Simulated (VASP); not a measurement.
Computed with PBE GGA, VASP's PBE PAW potentials (set 64) (plane waves; VASP).

The input files of a VASP run:

INCAR:
```
SYSTEM = YB2
PREC = Accurate; ENCUT = 520; LREAL = .False.
LASPH = .True.
EDIFF = 1E-6; NELM = 100; ALGO = Normal
LMAXMIX = 4
ISMEAR = 1; SIGMA = 0.1
GGA = PE
ISIF = 2
LWAVE = .False.; LCHARG = .False.
```

**POSCAR**
```
YB2
7.7250
  0.4272932039   0.0000000000   0.0000000000
 -0.2136466019   0.3700467314   0.0000000000
  0.0000000000   0.0000000000   0.5000000000
Y B
1 2
direct
  0.0000000000   0.0000000000   0.0000000000
  0.3333330000   0.6666670000   0.5000000000
  0.6666670000   0.3333330000   0.5000000000
```

File KPOINTS:
```
K-points
0
Gamma
  8 8 6
```

POTCAR, in this order: Y_sv B (PBE.64 set). Program: vasp_std.

Output

### OUTCAR
```
 ion  position               nearest neighbor table
   1  0.000  0.000  0.000-   2 2.71   3 2.71   2 2.71   3 2.71   2 2.71   2 2.71   3 2.71   3 2.71
                             3 2.71   3 2.71   2 2.71   2 2.71
   2  0.333  0.667  0.500-   3 1.91   3 1.91   3 1.91   1 2.71   1 2.71   1 2.71   1 2.71   1 2.71
                             1 2.71
   3  0.667  0.333  0.500-   2 1.91   2 1.91   2 1.91   1 2.71   1 2.71   1 2.71   1 2.71   1 2.71
                             1 2.71
  LATTYP: Found a hexagonal cell.
 ALAT       =     3.3008400000
 C/A-ratio  =     1.1701566874
 Subroutine PRICEL returns:
 Original cell was already a primitive cell.
 Subroutine GETGRP returns: Found 24 space group operations
The static configuration has the point symmetry D_6h.
The dynamic configuration has the point symmetry D_6h.
 Subroutine INISYM returns: Found 24 space group operations
 Subroutine IBZKPT returns following result:
 Found     40 irreducible k-points:

 Following reciprocal coordinates:
            Coordinates               Weight
  0.000000  0.000000  0.000000      1.000000
  0.125000 -0.000000  0.000000      6.000000
  0.250000 -0.000000  0.000000      6.000000
  0.375000  0.000000  0.000000      6.000000
  0.500000 -0.000000  0.000000      3.000000
  0.125000  0.125000  0.000000      6.000000
  0.250000  0.125000  0.000000     12.000000
  0.375000  0.125000  0.000000     12.000000
  0.250000  0.250000  0.000000      6.000000
  0.375000  0.250000  0.000000      6.000000
  0.000000  0.000000  0.166667      2.000000
  0.125000 -0.000000  0.166667     12.000000
  0.250000 -0.000000  0.166667     12.000000
  0.375000  0.000000  0.166667     12.000000
  0.500000 -0.000000  0.166667      6.000000
  0.125000  0.125000  0.166667     12.000000
  0.250000  0.125000  0.166667     24.000000
  0.375000  0.125000  0.166667     24.000000
  0.250000  0.250000  0.166667     12.000000
...
```

**OSZICAR**
```
       N       E                     dE             d eps       ncg     rms          rms(c)
DAV:   1     0.443544954485E+02    0.44354E+02   -0.85084E+03   960   0.134E+03
DAV:   2    -0.211968561131E+02   -0.65551E+02   -0.61618E+02  1180   0.244E+02
DAV:   3    -0.235723110775E+02   -0.23755E+01   -0.23426E+01  1364   0.379E+01
DAV:   4    -0.236469850473E+02   -0.74674E-01   -0.74630E-01  1276   0.639E+00
DAV:   5    -0.236498682466E+02   -0.28832E-02   -0.28831E-02  1424   0.913E-01    0.346E+01
DAV:   6    -0.216655141978E+02    0.19844E+01   -0.47123E+00  1180   0.133E+01    0.276E+01
DAV:   7    -0.216304303471E+02    0.35084E-01   -0.17188E+00  1392   0.799E+00    0.127E+01
DAV:   8    -0.216163849603E+02    0.14045E-01   -0.70102E-01  1156   0.563E+00    0.358E+00
DAV:   9    -0.215883923820E+02    0.27993E-01   -0.14220E-01  1144   0.246E+00    0.583E-01
DAV:  10    -0.215876103340E+02    0.78205E-03   -0.60659E-03  1196   0.655E-01    0.295E-01
DAV:  11    -0.215876153014E+02   -0.49673E-05   -0.34332E-04  1324   0.176E-01    0.328E-02
DAV:  12    -0.215876157844E+02   -0.48307E-06   -0.93658E-06  1224   0.272E-02
   1 F= -.21587616E+02 E0= -.21587112E+02  d E =-.151188E-02
```

File OUTCAR:
```
------------------------ aborting loop because EDIFF is reached ----------------------------------------
  FORCE on cell =-STRESS in cart. coord.  units (eV):
  Direction    XX          YY          ZZ          XY          YZ          ZX
  --------------------------------------------------------------------------------------
  Total       -0.2699232     -0.2699231     -0.0990170      0.0000000     -0.0000000      0.0000000
  in kB      -11.8659560    -11.8659535     -4.3528381      0.0000000     -0.0000000      0.0000000
  external PRESSURE =      -9.3615825 kB  Pullay stress =       0.0000000 kB
  volume of cell :       36.45
      direct lattice vectors                 reciprocal lattice vectors
     3.300840000  0.000000000  0.000000000     0.302953188  0.174910122  0.000000000
    -1.650420000  2.858611000  0.000000000     0.000000000  0.349820245  0.000000000
     0.000000000  0.000000000  3.862500000     0.000000000  0.000000000  0.258899676
  FREE ENERGIE OF THE ION-ELECTRON SYSTEM (eV)
  ---------------------------------------------------
  free  energy   TOTEN  =       -21.5876157844 eV

  energy  without entropy=      -21.5861039040  energy(sigma->0) =      -21.58711182
```
(Selected blocks of OUTCAR.)

The structure comes from a computed database's YB2 entry (P6/mmm); how it stands against other phases isn't given here. The cell was not relaxed at this level. The electron count is odd and the run is not spin-polarised, which forces a metal.
